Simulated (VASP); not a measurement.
Level of theory: LDA (Ceperley-Alder, Perdew-Zunger), VASP's LDA PAW potentials (set 64) (plane waves; VASP 6.6.1).

VASP ran on this input.

File POSCAR:
```
GaN
1
    1.5464719093    -2.6785678768     0.0000000000
    1.5464719093     2.6785678768    -0.0000000000
    0.0000000000    -0.0000000000     5.0444798523
Ga N
2 2
Direct
  0.6666670000   0.3333330000   0.5004522619
  0.3333330000   0.6666670000   0.0004522619
  0.6666670000   0.3333330000   0.8765477381
  0.3333330000   0.6666670000   0.3765477381
```

### INCAR
```
# general
SYSTEM   = GaN
PREC     = Accurate
ENCUT    = 520   # plane-wave cut-off (eV)
LREAL    = .False.
LASPH    = .True.

# electronic loop
EDIFF    = 1E-8   # SCF stop (eV)
NELM     = 100   # most electronic steps
ALGO     = Normal   # blocked Davidson
LMAXMIX  = 4

# smearing
ISMEAR   = 0   # Gaussian
SIGMA    = 0.01   # width (eV)

# ions
IBRION   = 8
NSW      = 1   # most ionic steps

# output
LWAVE    = .False.
LCHARG   = .False.

# other
LEPSILON = .True.
```

### KPOINTS
```
Automatic mesh
0
Gamma
  10 10 5
```

POTCAR, in this order: Ga_d N (LDA.64 set). Program: vasp_std.

The run wrote:

### OUTCAR
```


 HEAD OF MICROSCOPIC STATIC DIELECTRIC TENSOR (INDEPENDENT PARTICLE, excluding Hartree and local field effects)
 ------------------------------------------------------
           5.557299    -0.000000     0.000000
           0.000000     5.557299     0.000000
           0.000000     0.000000     5.719650
 ------------------------------------------------------

 MACROSCOPIC STATIC DIELECTRIC TENSOR (including local field effects in DFT)
 ------------------------------------------------------
           5.343557    -0.000000     0.000000
          -0.000000     5.343557     0.000000
           0.000000     0.000000     5.519578
 ------------------------------------------------------

 PIEZOELECTRIC TENSOR (including local field effects)  for field in x, y, z        (e  Angst)
          XX          YY          ZZ          XY          YZ          ZX
  --------------------------------------------------------------------------------
  x     0.00000    -0.00000     0.00000     0.00000     0.00000     1.44776
  y     0.00000     0.00000     0.00000     0.00000     1.44777     0.00000
  z     1.27060     1.27060    -2.59284     0.00000     0.00000     0.00000

 PIEZOELECTRIC TENSOR (including local field effects)  for field in x, y, z        (C/m^2)
          XX          YY          ZZ          XY          YZ          ZX
  --------------------------------------------------------------------------------
  x     0.00000    -0.00000     0.00000     0.00000     0.00000     0.55503
  y     0.00000     0.00000     0.00000     0.00000     0.55503     0.00000
  z     0.48711     0.48711    -0.99402     0.00000     0.00000     0.00000

 BORN EFFECTIVE CHARGES (including local field effects) (in |e|, cummulative output)
 ---------------------------------------------------------------------------------
 ion    1
    1     2.55378     0.00000     0.00000
    2     0.00000     2.55378     0.00000
    3    -0.00000     0.00000     2.68526
 ion    2
    1     2.55378     0.00000     0.00000
    2     0.00000     2.55378     0.00000
    3     0.00000    -0.00000     2.68526
 ion    3
    1    -2.55378     0.00000     0.00000
    2     0.00000    -2.55378     0.00000
    3    -0.00000     0.00000    -2.68526
 ion    4
    1    -2.55378     0.00000     0.00000
    2     0.00000    -2.55378     0.00000
    3     0.00000     0.00000    -2.68526

   1 f  =   22.647675 THz   142.299540 2PiTHz  755.445130 cm-1    93.663217 meV

   2 f  =   18.786966 THz   118.041987 2PiTHz  626.665724 cm-1    77.696612 meV

   3 f  =   18.786965 THz   118.041986 2PiTHz  626.665714 cm-1    77.696611 meV

   4 f  =   18.376979 THz   115.465963 2PiTHz  612.990031 cm-1    76.001043 meV

   5 f  =   18.376979 THz   115.465961 2PiTHz  612.990021 cm-1    76.001042 meV

   6 f  =   17.785947 THz   111.752399 2PiTHz  593.275324 cm-1    73.556732 meV

   7 f  =   10.731432 THz    67.427574 2PiTHz  357.962031 cm-1    44.381616 meV

   8 f  =    4.015952 THz    25.232968 2PiTHz  133.957725 cm-1    16.608634 meV

   9 f  =    4.015952 THz    25.232968 2PiTHz  133.957723 cm-1    16.608633 meV

  10 f/i=    0.000692 THz     0.004346 2PiTHz    0.023073 cm-1     0.002861 meV

  11 f/i=    0.004787 THz     0.030076 2PiTHz    0.159666 cm-1     0.019796 meV

  12 f/i=    0.004787 THz     0.030076 2PiTHz    0.159666 cm-1     0.019796 meV

 MACROSCOPIC STATIC DIELECTRIC TENSOR IONIC CONTRIBUTION
 ------------------------------------------------------
           3.507034     0.000000     0.000000
           0.000000     3.507034     0.000000
           0.000000     0.000000     4.137236
 ------------------------------------------------------

 ELASTIC MODULI CONTR FROM IONIC RELAXATION (kBar)
 Direction    XX          YY          ZZ          XY          YZ          ZX
 --------------------------------------------------------------------------------
 XX       -1087.5095    438.7108    617.7224     -0.0000     -0.0000     -0.0000
 YY         438.7108  -1087.5094    617.7224      0.0000      0.0000      0.0000
 ZZ         617.7224    617.7224  -1176.2692     -0.0000      0.0000      0.0000
 XY          -0.0000      0.0000     -0.0000   -763.1101     -0.0000     -0.0000
 YZ          -0.0000      0.0000      0.0000     -0.0000   -285.5886     -0.0000
 ZX          -0.0000      0.0000      0.0000     -0.0000     -0.0000   -301.4651
 --------------------------------------------------------------------------------

 PIEZOELECTRIC TENSOR IONIC CONTR  for field in x, y, z        (C/m^2)
          XX          YY          ZZ          XY          YZ          ZX
  --------------------------------------------------------------------------------
  x    -0.00000     0.00000     0.00000    -0.00000    -0.00000    -0.96752
  y    -0.00000     0.00000     0.00000    -0.00000    -0.94170    -0.00000
  z    -1.09010    -1.09010     2.07578     0.00000    -0.00000    -0.00000
```
(Selected blocks of OUTCAR.)

The dielectric response may not be converged in the k-mesh; for small gaps it tends to come out too large.

The compound is GaN in the wurtzite structure. This cell is one point of a volume scan, at 0.94 of the reference volume.
